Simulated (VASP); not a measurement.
**A VASP 6.6.1 single-point calculation on YSb**

INCAR

```
LWAVE = .FALSE.
EDIFF = 1E-7
IBRION = -1
ISMEAR = -1
GGA = PE
PREC = Accurate
LCHARG = .FALSE.
NELECT = 19
LASPH = .TRUE.
NELM = 66
NSW = 0
ENCUT = 520
LREAL = .FALSE.
SIGMA = 0.02
ISIF = 2
NBANDS = 15
```

KPOINTS

```
KPOINTS created by Atomic Simulation Environment
0
Gamma
6 6 6
0 0 0
```

POSCAR

```
Y  Sb
 1.0000000000000000
     0.0000000000000000    3.4980867034999998    3.4139874880000001
     3.4980867034999998    0.0000000000000000    3.4139874880000001
     3.4980867034999998    3.4980867034999998    0.0000000000000000
 Y   Sb
   1   1
Cartesian
  0.0000000000000000  0.0000000000000000  0.0000000000000000
  1.7490433517499997  1.7490433517499997  1.7069937439999998
```

The recommended PBE PAW datasets give the neutral cell 16 valence electrons.

Command

```
mpirun -np 1 vasp_std
```

OSZICAR

```
N       E                     dE             d eps       ncg     rms          rms(c)
DAV:   1     0.865379372321E+02    0.86538E+02   -0.82597E+03   900   0.108E+03
DAV:   2     0.516390786099E+01   -0.81374E+02   -0.79250E+02  1210   0.215E+02
DAV:   3     0.547477475160E+00   -0.46164E+01   -0.45383E+01  1407   0.404E+01
DAV:   4     0.360962260875E+00   -0.18652E+00   -0.18622E+00  1225   0.777E+00
DAV:   5     0.358883413997E+00   -0.20788E-02   -0.20784E-02  1355   0.852E-01    0.267E+01
DAV:   6    -0.369288968613E+00   -0.72817E+00   -0.36272E+00  1145   0.670E+00    0.164E+01
DAV:   7    -0.365393735287E+00    0.38952E-02   -0.59805E-01  1167   0.368E+00    0.489E+00
DAV:   8    -0.353748901131E+00    0.11645E-01   -0.11345E-01  1154   0.164E+00    0.743E-01
DAV:   9    -0.351128948488E+00    0.26200E-02   -0.20078E-02  1152   0.789E-01    0.277E-01
DAV:  10    -0.351020760671E+00    0.10819E-03   -0.13810E-03  1133   0.261E-01    0.403E-02
DAV:  11    -0.351022621053E+00   -0.18604E-05   -0.52814E-05  1452   0.452E-02    0.179E-02
DAV:  12    -0.351024583941E+00   -0.19629E-05   -0.90375E-06  1330   0.135E-02    0.783E-03
DAV:  13    -0.351024332231E+00    0.25171E-06   -0.20365E-06  1199   0.803E-03    0.219E-03
DAV:  14    -0.351024390882E+00   -0.58651E-07   -0.63653E-08   786   0.161E-03
   1 F= -.35102439E+00 E0= -.34665354E+00  d E =-.874171E-02
```

From OUTCAR

```
k-points           NKPTS =     30   k-points in BZ     NKDIM =     30   number of bands    NBANDS=     15

   NELECT =      19.0000    total number of electrons

   dimension x,y,z NGX =    36 NGY =   36 NGZ =   40
   dimension x,y,z NGXF=    72 NGYF=   72 NGZF=   80

  energy-cutoff  :      520.00
  volume of cell :       83.55
      direct lattice vectors                 reciprocal lattice vectors
     0.000000000  3.498086703  3.413987488    -0.142935279  0.142935279  0.146456307
     3.498086703  0.000000000  3.413987488     0.142935279 -0.142935279  0.146456307
     3.498086703  3.498086703  0.000000000     0.142935279  0.142935279 -0.146456307

 k-points in reciprocal lattice and weights: KPOINTS created by Atomic Simulation Env
   0.00000000  0.00000000  0.00000000       0.005
   0.16666667 -0.00000000  0.00000000       0.037
   0.33333333 -0.00000000  0.00000000       0.037
   0.50000000  0.00000000  0.00000000       0.019
   0.16666667  0.16666667  0.00000000       0.009
   0.33333333  0.16666667  0.00000000       0.037
   0.50000000  0.16666667  0.00000000       0.037
  -0.33333333  0.16666667  0.00000000       0.037
   ...

 E-fermi :   4.3193

 k-point     1 :       0.0000    0.0000    0.0000
  band No.  band energies     occupation
      1     -39.2091      2.00000
      2     -19.3423      2.00000
      3     -19.3194      2.00000
      4     -19.3194      2.00000
      5      -7.1703      2.00000
      6       0.6131      2.00000
      7       0.6131      2.00000
      8       0.6430      2.00000
      9       3.0697      2.00000
     10       4.4061      0.02566
     11       4.5481      0.00002
     12       7.0289      0.00000
     13       7.0289      0.00000
     14       7.1610      0.00000
     15       8.2919      0.00000

 k-point     2 :       0.1667   -0.0000    0.0000
  band No.  band energies     occupation
      1     -39.2087      2.00000
      2     -19.3487      2.00000
      3     -19.3265      2.00000
      4     -19.3212      2.00000
      5      -7.0270      2.00000
      6      -0.0129      2.00000
      7       0.6586      2.00000
      8       0.6945      2.00000
      9       3.9781      2.00000
     10       4.2399      1.96292
     11       4.3589      0.24292
     12       6.3648      0.00000
     13       7.2069      0.00000
     14       7.3984      0.00000
     15       7.4668      0.00000

 k-point     3 :       0.3333   -0.0000    0.0000
  band No.  band energies     occupation
      1     -39.2079      2.00000
      2     -19.3675      2.00000
      3     -19.3347      2.00000
      4     -19.3248      2.00000
      5      -6.7175      2.00000
      6      -0.7748      2.00000
      7       0.7207      2.00000
      8       0.7917      2.00000
      9       4.2987      1.47311
     10       4.3104      1.21833
     11       4.4431      0.00410
     12       5.4228      0.00000
     13       6.5068      0.00000
     14       6.5461      0.00000
     15       7.5344      0.00000

 ...

  Total       18.5894940     18.5894940     18.1633143      0.0000000      0.0000000     -0.0000000
  in kB      356.4717271    356.4717271    348.2993142      0.0000000      0.0000000     -0.0000000
  external PRESSURE =     353.7475894 kB  Pullay stress =       0.0000000 kB

 POSITION                                       TOTAL-FORCE (eV/Angst)
 -----------------------------------------------------------------------------------
      0.00000      0.00000      0.00000        -0.000000     -0.000000     -0.000000
      1.74904      1.74904      1.70699         0.000000      0.000000      0.000000
 -----------------------------------------------------------------------------------
    total drift:                                0.000000      0.000000      0.000000

  FREE ENERGIE OF THE ION-ELECTRON SYSTEM (eV)
  ---------------------------------------------------
  free  energy   TOTEN  =        -0.3510243909 eV

  energy  without entropy=       -0.3422826851  energy(sigma->0) =       -0.34665354
```

It converged. Results: pressure 35.4 GPa.

These settings aren't sound, so the numbers aren't properties of the crystal.

The fault: wrong number of electrons.

On sound settings PBE gives a gap of 1.39 eV on its mesh and a pressure of 0.2 GPa for the intended cell.

The run took about 17 s on one core of a shared host (Intel Xeon 6975P-C) and held 0.23 GiB at most.
